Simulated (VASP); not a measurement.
# 1T-MnCl2 under 1T-ZrS2, AA in VASP

Wanted: how 1T-MnCl2 under 1T-ZrS2, AA relaxes, and what it costs to take an electron out.

Calculated with VASP 6.6.1; PBE with D3(BJ), spin-polarised from a ferromagnetic start; plane waves and PAW (Cl, Mn, S, Zr_sv).

### Step 1. The starting structure

The cell holds 6 atoms: 2 Cl, 1 Mn, 2 S and 1 Zr. Its edges and angles: a = 3.700 Å, b = 3.700 Å, c = 26.160 Å, α = 90.0°, β = 90.0°, γ = 120.0°. Vacuum lies along c.

As a file:

```xyz
6
Lattice="3.7000 0.0000 0.0000 -1.8500 3.2043 0.0000 0.0000 0.0000 26.1595" Properties=species:S:1:pos:R:3
Cl    1.8500    1.0681    9.0000
Cl    0.0000    2.1362   10.9587
Mn    0.0000    0.0000    9.9794
S     1.8500    1.0681   14.0087
S     0.0000    2.1362   17.1595
Zr    0.0000    0.0000   15.5841
```

### Step 2. Surface relaxation

The sheet's cell relaxes in its plane with the atoms, while the vacuum is kept.

File INCAR:

```
SYSTEM = ZrMnS2Cl2
PREC = Normal
ENCUT = 400
EDIFF = 1E-05
NELM = 120
ISMEAR = -1
SIGMA = 0.05
LREAL = .FALSE.
ALGO = Fast
GGA = PE
IVDW = 12
NBANDS = 31
ISPIN = 2
MAGMOM = 0.6 0.6 4 0.6 0.6 0.6
LMAXMIX = 4
LORBIT = 11
LWAVE = .FALSE.
LCHARG = .FALSE.
KPAR = 2
IBRION = 2
NSW = 40
ISIF = 3
EDIFFG = -0.02
POTIM = 0.4
IDIPOL = 3
LDIPOL = .TRUE.
DIPOL = 0.5 0.5 0.489
LATTICE_CONSTRAINTS = .TRUE. .TRUE. .FALSE.
```

File POSCAR:

```
ZrMnS2Cl2
1.0
    3.7000000000      0.0000000000      0.0000000000
   -1.8500000000      3.2042939940      0.0000000000
    0.0000000000      0.0000000000     26.1595386706
Cl Mn S Zr
2 1 2 1
Direct
    0.6666666667      0.3333333333      0.3440427644
    0.3333333333      0.6666666667      0.4189192584
    0.0000000000      0.0000000000      0.3814810114
    0.6666666667      0.3333333333      0.5355115286
    0.3333333333      0.6666666667      0.6559572356
    0.0000000000      0.0000000000      0.5957343821
```

File KPOINTS:

```
Automatic mesh
0
Gamma
12 12 1
0 0 0
```

The projector-augmented-wave data sets are Cl, Mn, S and Zr_sv (PBE family, release 64).

Run with:

```console
$ mpirun -np 2 vasp_std
```

Output:

```text
[banner, memory and clock lines left out]
running    2 mpi-ranks, on    1 nodes
[...]
LDA part: xc-table for (Slater+PW92), standard interpolation
 POSCAR, INCAR and KPOINTS ok, starting setup
[...]
entering main loop
       N       E                     dE             d eps       ncg     rms          rms(c)
DAV:   1     0.422658292183E+03    0.42266E+03   -0.15905E+04  2420   0.972E+02
DAV:   2     0.221362421505E+02   -0.40052E+03   -0.38305E+03  2979   0.284E+02
DAV:   3    -0.358520995621E+02   -0.57988E+02   -0.56600E+02  3601   0.110E+02
DAV:   4    -0.393516395047E+02   -0.34995E+01   -0.34595E+01  3689   0.306E+01
[...]
RMM:  40    -0.358549521838E+02   -0.74182E-04   -0.23740E-05  1708   0.219E-02    0.114E-03
RMM:  41    -0.358549730168E+02   -0.20833E-04   -0.18834E-05  1580   0.205E-02    0.111E-03
RMM:  42    -0.358549824234E+02   -0.94066E-05   -0.13531E-05  1420   0.184E-02
   1 F= -.37235528E+02 E0= -.37232139E+02  d E =-.372355E+02  mag=     4.9781
[... from here on, the cycles between the ionic steps are left out ...]
   2 F= -.38109064E+02 E0= -.38108933E+02  d E =-.873537E+00  mag=     4.9991
[...]
WARNING in EDDRMM: call to ZHEGV failed, returncode =   8  4      7
   4 F= -.38609789E+02 E0= -.38609782E+02  d E =-.486544E+00  mag=     4.9999
   7 F= -.38776417E+02 E0= -.38776417E+02  d E =-.370084E-01  mag=     5.0000
  10 F= -.38810395E+02 E0= -.38810394E+02  d E =-.131604E-01  mag=     5.0000
[...]
WARNING in EDDRMM: call to ZHEGV failed, returncode =   6  3     17
  13 F= -.38814112E+02 E0= -.38814111E+02  d E =-.366150E-02  mag=     5.0000
[...]
WARNING in EDDRMM: call to ZHEGV failed, returncode =   8  4     12
  16 F= -.38815136E+02 E0= -.38815134E+02  d E =-.102422E-02  mag=     5.0000
[...]
WARNING in EDDRMM: call to ZHEGV failed, returncode =   6  3     15
  19 F= -.38816692E+02 E0= -.38816690E+02  d E =-.162280E-02  mag=     5.0000
  22 F= -.38816668E+02 E0= -.38816666E+02  d E =-.159902E-02  mag=     5.0000
  25 F= -.38817517E+02 E0= -.38817516E+02  d E =-.863293E-03  mag=     5.0000
  28 F= -.38819195E+02 E0= -.38819193E+02  d E =-.101718E-02  mag=     5.0000
[...]
WARNING in EDDRMM: call to ZHEGV failed, returncode =   6  3     18
[...]
WARNING in EDDRMM: call to ZHEGV failed, returncode =   6  3     13
[...]
WARNING in EDDRMM: call to ZHEGV failed, returncode =   6  3     20
[...]
WARNING in EDDRMM: call to ZHEGV failed, returncode =   6  3     17
[...]
WARNING in EDDRMM: call to ZHEGV failed, returncode =   6  3     21
  31 F= -.38821610E+02 E0= -.38821609E+02  d E =-.343267E-02  mag=     5.0000
  34 F= -.38821358E+02 E0= -.38821357E+02  d E =-.318073E-02  mag=     5.0000
[...]
WARNING in EDDRMM: call to ZHEGV failed, returncode =   6  3     23
[...]
WARNING in EDDRMM: call to ZHEGV failed, returncode =   6  3     24
  37 F= -.38822735E+02 E0= -.38822734E+02  d E =-.137671E-02  mag=     5.0000
  39 F= -.38822747E+02 E0= -.38822746E+02  d E =-.138898E-02  mag=     5.0000
  40 F= -.38822679E+02 E0= -.38822678E+02  d E =-.132052E-02  mag=     5.0000
[...]
```

It took 31 min on 2 MPI ranks of AMD EPYC 7R43, shared host; peak memory 0.73 GiB.

Lines that name or quote the potential files are left out of all logs, and their timing lines are given in words.

Parts of OUTCAR (step 2):

```text
 Edisp (eV)   -1.54959

 dipolmoment           0.000000      0.000000      0.005392 electrons x Angstroem

 spin component 1
 k-point     1 :       0.0000    0.0000    0.0000
  band No.  band energies     occupation
    ...
     21      -2.7558      1.00000
     22      -2.0669      1.00000
     23      -2.0669      1.00000
     24      -1.9876      0.99998
     25      -1.9876      0.99998
     26      -0.3457      0.00000
     27      -0.3457      0.00000
     28       0.5806      0.00000
     29       1.9705      0.00000
     30       3.2323      0.00000
    ...

 k-point     2 :       0.0833    0.0000    0.0000
  band No.  band energies     occupation
    ...
     21      -2.6413      1.00000
     22      -2.5101      1.00000
     23      -2.2587      1.00000
     24      -2.1234      1.00000
     25      -2.0312      0.99999
     26      -0.2758      0.00000
     27      -0.0940      0.00000
     28       0.6903      0.00000
     29       2.1815      0.00000
     30       2.8972      0.00000
    ...

 Edisp (eV)   -1.54902

  Total       0.07581     0.07581     0.22036     0.00000     0.00000     0.00000
  in kB       0.40284     0.40284     1.17088     0.00000     0.00000     0.00000
  external pressure =        0.66 kB  Pullay stress =        0.00 kB

 POSITION                                       TOTAL-FORCE (eV/Angst)
 -----------------------------------------------------------------------------------
      1.82411      1.05315      8.50208         0.000000     -0.000000      0.008945
     -0.00000      2.10631     11.29910         0.000000     -0.000000     -0.024831
      0.00000      0.00000      9.90615        -0.000000      0.000000     -0.003233
      1.82411      1.05315     14.21213        -0.000000     -0.000000     -0.075911
     -0.00000      2.10631     17.11121        -0.000000     -0.000000      0.087555
      0.00000      0.00000     15.65983         0.000000      0.000000      0.007476
 -----------------------------------------------------------------------------------
    total drift:                                0.000000      0.000001      0.011690

  FREE ENERGIE OF THE ION-ELECTRON SYSTEM (eV)
  ---------------------------------------------------
  free  energy   TOTEN  =       -38.8226786825 eV

  energy  without entropy=      -38.8226764849  energy(sigma->0) =      -38.82267758

 vacuum level on the upper side and lower side of the slab         4.214         4.123

 magnetization (x)
# of ion       s       p       d       tot
------------------------------------------
    1        0.009   0.096   0.000   0.104
    2        0.009   0.095   0.000   0.104
    3        0.031   0.024   4.375   4.430
    4        0.000   0.000   0.000   0.000
    5        0.000   0.000   0.000   0.000
    6        0.000   0.000   0.002   0.002
--------------------------------------------------
tot          0.050   0.215   4.377   4.641

[... 24 further parts left out ...]
[key lines of the parts left out:]
E-fermi :  -1.4469
```

CONTCAR:

```
ZrMnS2Cl2
   1.00000000000000
     3.6482291960559703   -0.0000000000000002    0.0000000000000000
    -1.8241145980279851    3.1594591626102684    0.0000000000000000
     0.0000000000000000    0.0000000000000000   26.1595386705999999
  Cl              Mn              S               Zr
     2     1     2     1
Direct
     0.6666666667000030    0.3333333332999970    0.3250089313401431
     0.3333333332999970    0.6666666667000030    0.4319303923250614
     0.0000000000000000    0.0000000000000000    0.3786823045328130
     0.6666666667000030    0.3333333332999970    0.5432866457664967
     0.3333333332999970    0.6666666667000030    0.6541098520280434
     0.0000000000000000    0.0000000000000000    0.5986280545074389
```

Relaxation path (22 of 40):

| step | energy less that of the first step (eV) | largest force (eV/Å) | pressure (GPa) | volume (Å³) |
| --- | --- | --- | --- | --- |
| 1 | 0.0000 | 3.6649 | 2.42 | 310.14 |
| 3 | -0.8877 | 1.3861 | -2.01 | 336.67 |
| 5 | -1.5037 | 0.4969 | 0.48 | 311.12 |
| 7 | -1.5409 | 0.3946 | 0.23 | 309.82 |
| 8 | -1.5574 | 0.3103 | -0.45 | 308.09 |
| 10 | -1.5749 | 0.2115 | 0.19 | 302.14 |
| 12 | -1.5784 | 0.0954 | 0.06 | 301.73 |
| 14 | -1.5793 | 0.0645 | 0.08 | 301.22 |
| 16 | -1.5796 | 0.0622 | 0.18 | 300.68 |
| 18 | -1.5802 | 0.0450 | 0.15 | 301.21 |
| 20 | -1.5812 | 0.0928 | 0.00 | 302.41 |
| 21 | -1.5811 | 0.1115 | -0.06 | 303.01 |
| 23 | -1.5811 | 0.0967 | -0.03 | 302.52 |
| 25 | -1.5820 | 0.1004 | 0.04 | 302.46 |
| 27 | -1.5826 | 0.1223 | 0.10 | 302.40 |
| 29 | -1.5855 | 0.0544 | 0.00 | 302.77 |
| 31 | -1.5861 | 0.0584 | -0.05 | 303.00 |
| 33 | -1.5859 | 0.0617 | -0.08 | 303.11 |
| 34 | -1.5858 | 0.0495 | -0.08 | 303.06 |
| 36 | -1.5870 | 0.0685 | -0.01 | 302.12 |
| 38 | -1.5873 | 0.1101 | 0.09 | 300.94 |
| 40 | -1.5872 | 0.0876 | 0.07 | 301.53 |

| cell as run | before | after | change |
| --- | --- | --- | --- |
| a (Å) | 3.700 | 3.648 | -1.4 % |
| b (Å) | 3.700 | 3.648 | -1.4 % |

The atoms that moved most (Å, along periodic axes as changes of fractional coordinates times the final cell, across vacuum about the mean position):

| atom | dx | dy | dz | length |
| --- | --- | --- | --- | --- |
| Cl1 | 0.000 | 0.000 | -0.498 | 0.498 |
| Cl2 | 0.000 | 0.000 | 0.340 | 0.340 |
| S4 | 0.000 | 0.000 | 0.203 | 0.203 |
| Zr6 | 0.000 | 0.000 | 0.076 | 0.076 |
| Mn3 | 0.000 | 0.000 | -0.073 | 0.073 |
| S5 | 0.000 | 0.000 | -0.048 | 0.048 |

Final coordinates:

```cif
data_structure
_symmetry_space_group_name_H-M 'P 1'
_symmetry_Int_Tables_number 1
_cell_length_a 3.6482
_cell_length_b 3.6482
_cell_length_c 26.1595
_cell_angle_alpha 90.000
_cell_angle_beta 90.000
_cell_angle_gamma 120.000
_cell_volume 301.53
loop_
_atom_site_label
_atom_site_type_symbol
_atom_site_fract_x
_atom_site_fract_y
_atom_site_fract_z
_atom_site_occupancy
Cl1 Cl 0.66667 0.33333 0.32501 1
Cl2 Cl 0.33333 0.66667 0.43193 1
Mn3 Mn 0.00000 0.00000 0.37868 1
S4 S 0.66667 0.33333 0.54329 1
S5 S 0.33333 0.66667 0.65411 1
Zr6 Zr 0.00000 0.00000 0.59863 1
```

The run used up its steps with a largest force of 0.09 eV/Å at its last finished step, so it is continued.

(Continued in part 2 of 4.)

[Lines on the potential files, build, host, timing and source positions are cut from VASP's logs without a mark.]

[Logs are printed without paths, hosts, clocks, repeated set-up lines and the standing remarks that a program may print on its own settings, such as how far it seeks lower states.]

[Hosts, paths, dates, database ids (printed as entryN), source tags and the programs' standing remarks are cut or masked in the printed files.]

[Runs that stopped without an error message from VASP are left out.]

[In band tables of VASP the shares of atoms and orbitals are scaled to a sum of 1 inside the atoms' spheres.]
